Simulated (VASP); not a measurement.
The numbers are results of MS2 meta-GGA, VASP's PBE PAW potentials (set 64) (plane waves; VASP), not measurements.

VASP ran on this input.

**INCAR**
```
ALGO = Normal   ! blocked Davidson
LCHARG = F
LMIXTAU = T
ISMEAR = 1
EDIFFG = -0.01
LMAXMIX = 4
IBRION = 2   ! conjugate gradients
NELM = 100
PREC = Accurate
SYSTEM = NbN
EDIFF = 1E-6   ! SCF stop (eV)
SIGMA = 0.1   ! width (eV)
NSW = 60   ! most ionic steps
LASPH = T   ! aspherical one-centre terms
METAGGA = MS2
ENCUT = 520   ! plane-wave cut-off (eV)
LWAVE = F
ISIF = 3   ! ions, shape and volume
LREAL = F   ! projection in real space or not
```

**POSCAR**
```
NbN
1
    0.0000000000     2.1950000000     2.1950000000
    2.1950000000     0.0000000000     2.1950000000
    2.1950000000     2.1950000000     0.0000000000
Nb N
1 1
Direct
  0.0000000000   0.0000000000   0.0000000000
  0.5000000000   0.5000000000   0.5000000000
```

### KPOINTS
```
Automatic mesh
0
Gamma
13 13 13
0 0 0
```

POTCAR, in this order: Nb_sv N (PBE.64 set). Program: vasp_std.

The resulting files:

### OSZICAR
```
       N       E                     dE             d eps       ncg     rms          rms(c)
DAV:   1     0.122932251419E+03    0.12293E+03   -0.98194E+03  2184   0.138E+03
DAV:   2    -0.485259534275E+02   -0.17146E+03   -0.16528E+03  2652   0.482E+02
DAV:   3    -0.595543438454E+02   -0.11028E+02   -0.10631E+02  3764   0.938E+01
DAV:   4    -0.603110147030E+02   -0.75667E+00   -0.65730E+00  2918   0.182E+01
DAV:   5    -0.603984239548E+02   -0.87409E-01   -0.82474E-01  3142   0.452E+00    0.319E+01
DAV:   6    -0.184199647122E+02    0.41978E+02   -0.12204E+02  2984   0.802E+01    0.875E+00
DAV:   7    -0.248891383132E+02   -0.64692E+01   -0.23945E+01  2991   0.374E+01    0.102E+01
DAV:   8    -0.265473564914E+02   -0.16582E+01   -0.98272E-01  2680   0.111E+01    0.113E+01
DAV:   9    -0.221861005589E+02    0.43613E+01   -0.80214E+00  3423   0.236E+01    0.429E+00
DAV:  10    -0.220159390665E+02    0.17016E+00   -0.19944E+00  3919   0.148E+01    0.166E+00
DAV:  11    -0.222840238881E+02   -0.26808E+00   -0.23987E-01  3122   0.629E+00    0.467E-01
DAV:  12    -0.223017772243E+02   -0.17753E-01   -0.39434E-02  3098   0.249E+00    0.835E-01
DAV:  13    -0.222964670445E+02    0.53102E-02   -0.12132E-02  3151   0.148E+00    0.476E-01
DAV:  14    -0.222967882480E+02   -0.32120E-03   -0.37040E-03  3657   0.751E-01    0.141E-01
DAV:  15    -0.222966437002E+02    0.14455E-03   -0.56415E-04  3667   0.251E-01    0.363E-02
DAV:  16    -0.222966375199E+02    0.61803E-05   -0.29193E-05  2955   0.744E-02    0.143E-02
DAV:  17    -0.222966249336E+02    0.12586E-04   -0.41018E-05  3637   0.573E-02    0.166E-02
DAV:  18    -0.222966383838E+02   -0.13450E-04   -0.19676E-05  2620   0.646E-02    0.944E-03
DAV:  19    -0.222966430381E+02   -0.46543E-05   -0.47534E-06  3654   0.198E-02    0.189E-03
DAV:  20    -0.222966426469E+02    0.39116E-06   -0.18127E-07  1207   0.547E-03
   1 F= -.22296643E+02 E0= -.22296819E+02  d E =-.222966E+02
       N       E                     dE             d eps       ncg     rms          rms(c)
DAV:   1    -0.223122686594E+02   -0.15626E-01   -0.89270E-01  2369   0.138E+01    0.116E+00
DAV:   2    -0.222977094561E+02    0.14559E-01   -0.65330E-02  2694   0.376E+00    0.509E-01
DAV:   3    -0.222930587592E+02    0.46507E-02   -0.31787E-02  3614   0.160E+00    0.139E-01
DAV:   4    -0.222944456060E+02   -0.13868E-02   -0.11704E-03  2620   0.478E-01    0.102E-01
DAV:   5    -0.222946223203E+02   -0.17671E-03   -0.10232E-03  3438   0.264E-01    0.383E-02
DAV:   6    -0.222947837771E+02   -0.16146E-03   -0.64564E-04  2720   0.384E-01    0.548E-02
DAV:   7    -0.222948770626E+02   -0.93285E-04   -0.45162E-05  2404   0.852E-02    0.362E-02
DAV:   8    -0.222949613648E+02   -0.84302E-04   -0.61394E-05  2973   0.925E-02    0.863E-03
DAV:   9    -0.222949680703E+02   -0.67055E-05   -0.10854E-05  3774   0.333E-02    0.630E-03
DAV:  10    -0.222949672959E+02    0.77439E-06   -0.11550E-06  1706   0.151E-02
   2 F= -.22294967E+02 E0= -.22295155E+02  d E =0.167535E-02
       N       E                     dE             d eps       ncg     rms          rms(c)
DAV:   1    -0.223057845785E+02   -0.10817E-01   -0.42290E-01  2344   0.954E+00    0.810E-01
DAV:   2    -0.222984768026E+02    0.73078E-02   -0.29515E-02  2639   0.256E+00    0.345E-01
DAV:   3    -0.222962110861E+02    0.22657E-02   -0.14901E-02  3609   0.116E+00    0.113E-01
DAV:   4    -0.222968434584E+02   -0.63237E-03   -0.50828E-04  2501   0.309E-01    0.708E-02
DAV:   5    -0.222964656940E+02    0.37776E-03   -0.98932E-04  3208   0.268E-01    0.322E-02
DAV:   6    -0.222970434983E+02   -0.57780E-03   -0.53090E-04  2946   0.314E-01    0.342E-02
DAV:   7    -0.222970551886E+02   -0.11690E-04   -0.23481E-05  2845   0.647E-02    0.230E-02
DAV:   8    -0.222970879597E+02   -0.32771E-04   -0.15645E-05  2554   0.479E-02    0.104E-02
DAV:   9    -0.222970872924E+02    0.66729E-06   -0.46381E-06  2422   0.240E-02
   3 F= -.22297087E+02 E0= -.22297267E+02  d E =-.444645E-03
```

### OUTCAR
```
------------------------ aborting loop because EDIFF is reached ----------------------------------------
  FORCE on cell =-STRESS in cart. coord.  units (eV):
  Direction    XX          YY          ZZ          XY          YZ          ZX
  --------------------------------------------------------------------------------------
  Total       -0.0019465     -0.0019465     -0.0019465      0.0000000      0.0000000      0.0000000
  in kB       -0.1467798     -0.1467798     -0.1467798      0.0000000      0.0000000      0.0000000
  external PRESSURE =      -0.1467798 kB  Pullay stress =       0.0000000 kB
  volume of cell :       21.25
      direct lattice vectors                 reciprocal lattice vectors
    -0.000000000  2.198296196  2.198296196    -0.227448876  0.227448876  0.227448876
     2.198296196  0.000000000  2.198296196     0.227448876 -0.227448876  0.227448876
     2.198296196  2.198296196  0.000000000     0.227448876  0.227448876 -0.227448876
 POSITION                                       TOTAL-FORCE (eV/Angst)
 -----------------------------------------------------------------------------------
      0.00000      0.00000      0.00000        -0.000000      0.000000     -0.000000
      2.19830      2.19830      2.19830         0.000000     -0.000000      0.000000
 -----------------------------------------------------------------------------------
    total drift:                                0.000000     -0.000000     -0.000000
  FREE ENERGIE OF THE ION-ELECTRON SYSTEM (eV)
  ---------------------------------------------------
  free  energy   TOTEN  =       -22.2970872924 eV

  energy  without entropy=      -22.2976276996  energy(sigma->0) =      -22.29726743

 reached required accuracy - stopping structural energy minimisation
```
(Selected blocks of OUTCAR.)

**CONTCAR**
```
NbN
   1.00000000000000
    -0.0000000000000000    2.1982961961549266    2.1982961961549266
     2.1982961961549266    0.0000000000000000    2.1982961961549266
     2.1982961961549266    2.1982961961549266    0.0000000000000000
  Nb              N
     1     1
Direct
     0.0000000000000000    0.0000000000000000    0.0000000000000000
     0.5000000000000000    0.5000000000000000    0.5000000000000000
```

The compound is NbN in the rock salt structure, the cubic δ form, which competes with hexagonal ones. This run relaxes it. Symmetry was kept, so distortions that lower it aren't found. VASP warned that the highest band is occupied, so more bands are needed.
